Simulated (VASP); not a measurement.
Data:

```
EuGe2
1.0
    4.29547     0.00000     0.00000
   -2.14773     3.71998     0.00000
    0.00000     0.00000     4.06705
Eu Ge
1 2
Cartesian
 -2.14773   3.71998   0.00000
  2.14774   1.23999   2.11096
  0.00000   2.47999   1.95609
```

Calculation: PBEsol GGA, VASP's PBE PAW potentials (set 64) (plane waves; VASP). Numerical set-up: 480 eV cut-off, 8×8×8 Γ-centred mesh, first-order Methfessel-Paxton smearing of 0.10 eV, potentials Eu_2 Ge_d.

The 4f electrons are frozen in the core of the lanthanide potential, so 4f levels and their magnetism are missing. The cell is a metal in this calculation.

Each row applies one change to this cell, which was relaxed at other settings and keeps the small stress of the first row; at a fixed cut-off the stress holds a Pulay part, so it need not integrate to ΔE exactly. Stress is in GPa, positive when the cell is compressed.

```tsv
change	ΔE (meV/atom)	σxx	σyy	σzz	largest shear component, with its sign (GPa)	largest force (eV/Å)
none	0.0	0.15	0.15	0.07	0.00	0.007
biaxial strain of +2.0 % in the xy plane	6.9	-2.75	-2.75	-0.61	0.00	0.054
uniaxial strain of +2.0 % along z	1.6	-0.18	-0.18	-1.41	0.00	0.011
uniaxial strain of -1.0 % along z	0.9	0.33	0.33	0.89	0.00	0.006
uniaxial strain of +1.0 % along x with the ions relaxed	0.4	-0.85	-0.43	-0.11	0.02	0.010
atom 1 (Eu) moved by -0.100 Å along x	6.1	0.42	0.20	0.19	-0.03	0.358
atom 2 (Ge) moved by 0.025 Å along y	0.9	0.53	-0.14	0.06	-0.03	0.206
atom 2 (Ge) moved by -0.150 Å along z	4.0	0.52	0.52	0.05	0.00	0.323
```

Failed runs are left out, and for metals the shear rows, which the mesh's noise covers.

The structure comes from a computed database's EuGe2 entry (P-3m1). Its Ge layers are nearly flat and its c axis is short, whereas the known EuGe2, of the same space group, has strongly buckled layers and a longer c axis. The rows therefore describe a hypothetical form, not the known compound; how the two compare in energy isn't given here.
